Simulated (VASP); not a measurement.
Data:

```yaml
crystal:
  lattice:
    - [0.00000, 3.00000, 3.00000]
    - [3.00000, 0.00000, 3.00000]
    - [3.00000, 3.00000, 0.00000]
  atoms:
    - { symbol: Al, position: [0.25000, 0.25000, 0.25000] }
    - { symbol: Al, position: [0.75000, 0.75000, 0.75000] }
    - { symbol: Au, position: [0.00000, 0.00000, 0.00000] }
```

Calculation: r2SCAN meta-GGA, VASP's PBE PAW potentials (set 64) (plane waves; VASP). Settings: 480 eV cut-off, 8×8×8 Γ-centred mesh, first-order Methfessel-Paxton smearing of 0.10 eV, potentials Al Au.

Each row applies one change to this cell, which was set up with a round lattice constant, not relaxed, and has the small stress of the first row; at a fixed cut-off the stress holds a Pulay part, so it need not integrate to ΔE exactly. Stress is in GPa, positive when the cell is compressed.

| change | ΔE (meV/atom) | σxx | σyy | σzz | largest shear component, with its sign (GPa) | largest force (eV/Å) |
|---|---|---|---|---|---|---|
| none | 0.0 | 0.06 | 0.06 | 0.06 | 0.00 | 0.000 |
| uniaxial strain of -2.0 % along z | 3.7 | 2.24 | 2.24 | 3.52 | 0.00 | 0.000 |
| atom 2 (Al) moved by 0.050 Å along z | ? | ? | ? | ? | ? | ? |
| uniaxial strain of +1.5 % along x | 1.4 | -1.82 | -1.55 | -1.55 | 0.00 | 0.000 |
| isotropic strain of -0.5 % | 1.7 | 1.95 | 1.95 | 1.95 | 0.00 | 0.000 |
| isotropic strain of -3.0 % | ? | ? | ? | ? | ? | ? |

**Question.** Fill in the missing entries.

**Answer.** 
- isotropic strain of -3.0 %, ΔE (meV/atom): 62.2
- isotropic strain of -3.0 %, σxx: 13.73
- isotropic strain of -3.0 %, σyy: 13.73
- isotropic strain of -3.0 %, σzz: 13.73
- isotropic strain of -3.0 %, largest shear component, with its sign (GPa): 0.00
- isotropic strain of -3.0 %, largest force (eV/Å): 0.000
- atom 2 (Al) moved by 0.050 Å along z, ΔE (meV/atom): 2.1
- atom 2 (Al) moved by 0.050 Å along z, σxx: 0.17
- atom 2 (Al) moved by 0.050 Å along z, σyy: 0.17
- atom 2 (Al) moved by 0.050 Å along z, σzz: 0.17
- atom 2 (Al) moved by 0.050 Å along z, largest shear component, with its sign (GPa): 1.03
- atom 2 (Al) moved by 0.050 Å along z, largest force (eV/Å): 0.264

Failed runs are left out, and for metals the shear rows, which the mesh's noise covers. The same noise enters the difference between the stress along the strained axis and across it in the uniaxial rows, so these rows give no reliable tetragonal shear constant. The shear stress of the moved-atom row can hold such noise too and is only a rough value.

The compound is AuAl2 in the fluorite structure. The cell was not relaxed at this level. The electron count is odd and the run is not spin-polarised, which forces a metal.
